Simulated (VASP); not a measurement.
Level of theory: PBE GGA, VASP's PBE PAW potentials (set 64) (plane waves; VASP).

VASP input:

File KPOINTS:
```
Regular mesh
0
Gamma
  10 10 8
```

### INCAR
```
NELM=100   ! most electronic steps
ISMEAR=1   ! Methfessel-Paxton
ISIF=2   ! forces and stress, cell fixed
LREAL=F
EDIFF=1E-2   ! SCF stop (eV)
SYSTEM=HfB2
LWAVE=F
LMAXMIX=6
LASPH=T   ! aspherical one-centre terms
LCHARG=F
SIGMA=0.1   ! width (eV)
ALGO=Normal
ENCUT=520   ! plane-wave cut-off (eV)
PREC=Accurate
GGA=PE
```

### POSCAR
```
HfB2
3.140
  0.5000000000  -0.8660254777   0.0000000000
  0.5000000000   0.8660254777   0.0000000000
  0.0000000000   0.0000000000   1.1082802548
Hf B
1 2
Cart
  0.0000000000   0.0000000000   0.0000000000
  0.5000000000   0.2886757366   0.5541401274
  0.5000000000  -0.2886757366   0.5541401274
```

POTCAR, in this order: Hf_pv B (PBE.64 set). Program: vasp_std.

Unless said otherwise, spin-orbit coupling is left out, though it shifts the bands of the heavy elements here.

**Question.** Estimate the energy per atom (σ→0), pressure, band gap (on the k-mesh).

**Answer.** 
The energy per atom (σ→0) comes out as -8799 meV/atom, the band gap (on the k-mesh) is none (metal, semimetal or under 0.01 eV) and the pressure comes out as 1.22 GPa.

**OSZICAR**
```
...
DAV:   3    -0.287571619481E+02   -0.17081E+01   -0.16841E+01  2220   0.325E+01
DAV:   4    -0.287711264438E+02   -0.13964E-01   -0.13951E-01  2060   0.310E+00
DAV:   5    -0.287712440401E+02   -0.11760E-03   -0.11730E-03  1572   0.255E-01    0.526E+01
DAV:   6    -0.265100434925E+02    0.22612E+01   -0.52577E+00  2012   0.150E+01    0.385E+01
DAV:   7    -0.264658614735E+02    0.44182E-01   -0.16225E+00  2080   0.882E+00    0.118E+01
DAV:   8    -0.264019606529E+02    0.63901E-01   -0.44691E-01  2000   0.470E+00    0.176E+00
DAV:   9    -0.263978338288E+02    0.41268E-02   -0.29923E-02  1904   0.136E+00
   1 F= -.26397834E+02 E0= -.26397657E+02  d E =-.531677E-03
```

The compound is HfB2 in the AlB2 type structure. The cell was not relaxed at this level. The run is one of a series of settings (EDIFF = 1E-2 against the base run), some of them coarse on purpose.
